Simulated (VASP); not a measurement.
Computed with PBE GGA, VASP's PBE PAW potentials (set 64) (plane waves; VASP 6.6.1).

VASP input:

### POSCAR
```
AlRu
1
    3.0426240000     0.0000000000     0.0000000000
    0.0000000000     3.0426240000     0.0000000000
    0.0000000000     0.0000000000    24.4650000000
Al Ru
4 4
Direct
  0.5000000000   0.5000000000   0.2861230000
  0.5000000000   0.5000000000   0.4083380000
  0.5000000000   0.5000000000   0.5305540000
  0.5000000000   0.5000000000   0.6527690000
  0.0000000000   0.0000000000   0.3472310000
  0.0000000000   0.0000000000   0.4694460000
  0.0000000000   0.0000000000   0.5916620000
  0.0000000000   0.0000000000   0.7138770000
```

### INCAR
```
ALGO  =  Normal
DIPOL  =  0.5 0.5 0.5
EDIFF  =  1E-6
ENCUT  =  300
GGA  =  PE
IDIPOL  =  3
ISIF  =  2
ISMEAR  =  1
LASPH  =  T
LCHARG  =  F
LDIPOL  =  T
LMAXMIX  =  4
LREAL  =  F
LWAVE  =  F
NELM  =  100
PREC  =  Accurate
SIGMA  =  0.1
SYSTEM  =  AlRu
```

### KPOINTS
```
Regular mesh
0
gamma
 12 12 1
0 0 0
```

POTCAR, in this order: Al Ru_pv (PBE.64 set). Program: vasp_std.

Output of the run:

OSZICAR:
```
       N       E                     dE             d eps       ncg     rms          rms(c)
DAV:   1     0.348088675304E+03    0.34809E+03   -0.31889E+04  3112   0.101E+03
DAV:   2    -0.417703523572E+02   -0.38986E+03   -0.37717E+03  2512   0.316E+02
DAV:   3    -0.584402107649E+02   -0.16670E+02   -0.16111E+02  2984   0.546E+01
DAV:   4    -0.589320983991E+02   -0.49189E+00   -0.49014E+00  3008   0.860E+00
DAV:   5    -0.589519973375E+02   -0.19899E-01   -0.19887E-01  3392   0.149E+00    0.214E+01
DAV:   6    -0.129976047743E+03   -0.71024E+02   -0.62426E+02  3792   0.847E+01    0.649E+02
DAV:   7    -0.132309324664E+03   -0.23333E+01   -0.83270E+01  2880   0.276E+01    0.864E+02
DAV:   8    -0.848966405603E+02    0.47413E+02   -0.93628E+01  2976   0.179E+01    0.369E+01
DAV:   9    -0.688465853753E+02    0.16050E+02   -0.38709E+02  3288   0.622E+01    0.336E+01
DAV:  10    -0.600083981393E+02    0.88382E+01   -0.12573E+02  2832   0.363E+01    0.158E+01
DAV:  11    -0.662774700961E+02   -0.62691E+01   -0.97299E+01  2904   0.330E+01    0.228E+01
DAV:  12    -0.555740990783E+02    0.10703E+02   -0.41583E+01  2768   0.196E+01    0.872E+00
DAV:  13    -0.547480655485E+02    0.82603E+00   -0.50321E+00  2808   0.970E+00    0.504E+00
DAV:  14    -0.546221738007E+02    0.12589E+00   -0.22947E+00  2864   0.860E+00    0.537E+00
DAV:  15    -0.543569518692E+02    0.26522E+00   -0.77064E-01  2680   0.399E+00    0.464E+00
DAV:  16    -0.540995403656E+02    0.25741E+00   -0.28874E-01  2656   0.269E+00    0.319E+00
DAV:  17    -0.539376263965E+02    0.16191E+00   -0.88055E-01  2792   0.360E+00    0.248E+00
DAV:  18    -0.538672032286E+02    0.70423E-01   -0.41149E-01  2856   0.255E+00    0.243E+00
DAV:  19    -0.538269410968E+02    0.40262E-01   -0.95433E-02  2736   0.157E+00    0.221E+00
DAV:  20    -0.537675698285E+02    0.59371E-01   -0.68839E-02  2904   0.983E-01    0.132E+00
DAV:  21    -0.537344537382E+02    0.33116E-01   -0.22038E-02  2704   0.562E-01    0.978E-01
DAV:  22    -0.537250355597E+02    0.94182E-02   -0.61364E-03  2848   0.284E-01    0.854E-01
DAV:  23    -0.537196840219E+02    0.53515E-02   -0.73994E-03  2832   0.337E-01    0.761E-01
DAV:  24    -0.537192902612E+02    0.39376E-03   -0.15838E-03  2832   0.135E-01    0.758E-01
DAV:  25    -0.537195269838E+02   -0.23672E-03   -0.61325E-04  2720   0.958E-02    0.765E-01
DAV:  26    -0.537201411687E+02   -0.61418E-03   -0.40619E-04  2576   0.695E-02    0.763E-01
DAV:  27    -0.537206459984E+02   -0.50483E-03   -0.17818E-04  2608   0.476E-02    0.772E-01
DAV:  28    -0.537209580777E+02   -0.31208E-03   -0.22288E-04  2496   0.571E-02    0.776E-01
DAV:  29    -0.537210372097E+02   -0.79132E-04   -0.38183E-05  2552   0.304E-02    0.781E-01
DAV:  30    -0.537210485775E+02   -0.11368E-04   -0.41945E-05  2576   0.289E-02    0.786E-01
DAV:  31    -0.537210686168E+02   -0.20039E-04   -0.65032E-06  2416   0.116E-02    0.791E-01
DAV:  32    -0.537210743323E+02   -0.57154E-05   -0.14928E-05  2232   0.159E-02    0.797E-01
DAV:  33    -0.537210644728E+02    0.98595E-05   -0.27933E-06  2080   0.772E-03    0.802E-01
DAV:  34    -0.537210570587E+02    0.74140E-05   -0.57255E-07  1712   0.375E-03    0.808E-01
DAV:  35    -0.537210562022E+02    0.85652E-06   -0.14473E-07  1568   0.153E-03
   1 F= -.53721056E+02 E0= -.53720325E+02  d E =-.219440E-02
```

**OUTCAR**
```
------------------------ aborting loop because EDIFF is reached ----------------------------------------
  FORCE on cell =-STRESS in cart. coord.  units (eV):
  Direction    XX          YY          ZZ          XY          YZ          ZX
  --------------------------------------------------------------------------------------
  Total       -7.1507146     -7.1507146     -5.6323146      0.0000000      0.0000000      0.0000000
  in kB      -50.5845897    -50.5845897    -39.8433360      0.0000000      0.0000000      0.0000000
  external PRESSURE =     -47.0041718 kB  Pullay stress =       0.0000000 kB
  volume of cell :      226.49
      direct lattice vectors                 reciprocal lattice vectors
     3.042624000  0.000000000  0.000000000     0.328663680  0.000000000  0.000000000
     0.000000000  3.042624000  0.000000000     0.000000000  0.328663680  0.000000000
     0.000000000  0.000000000 24.465000000     0.000000000  0.000000000  0.040874719
 POSITION                                       TOTAL-FORCE (eV/Angst)
 -----------------------------------------------------------------------------------
      1.52131      1.52131      7.00000         0.000000     -0.000000      1.546478
      1.52131      1.52131      9.98999         0.000000     -0.000000      0.121023
      1.52131      1.52131     12.98000         0.000000     -0.000000     -0.176113
      1.52131      1.52131     15.96999         0.000000     -0.000000      0.282951
      0.00000      0.00000      8.49501        -0.000000     -0.000000     -1.550717
      0.00000      0.00000     11.48500        -0.000000      0.000000      0.233440
      0.00000      0.00000     14.47501         0.000000     -0.000000      0.343947
      0.00000      0.00000     17.46500         0.000000     -0.000000     -0.801009
 -----------------------------------------------------------------------------------
    total drift:                               -0.000000      0.000000      0.002324
  FREE ENERGIE OF THE ION-ELECTRON SYSTEM (eV)
  ---------------------------------------------------
  free  energy   TOTEN  =       -53.7210562022 eV

  energy  without entropy=      -53.7188618052  energy(sigma->0) =      -53.72032474
```
(Selected blocks of OUTCAR.)

At this cut-off the stress carries a Pulay error, which pulls relaxed volumes low. The cell holds a wide vacuum, so values per volume refer to the whole cell.

The cell is an unrelaxed eight-layer slab of the B2 structure with vacuum, ended by Al on one side and Ru on the other. It isn't exactly cubic inside: the repeat is 3.04 Å in the plane but 2.99 Å along the normal, and this strain adds to the stress.

The run stopped because the energy hardly changed between steps, but the charge residual rms(c) had stalled near 0.08 and was slowly rising. The density is thus not fully self-consistent, and the energy, forces and stress are less certain than EDIFF suggests.
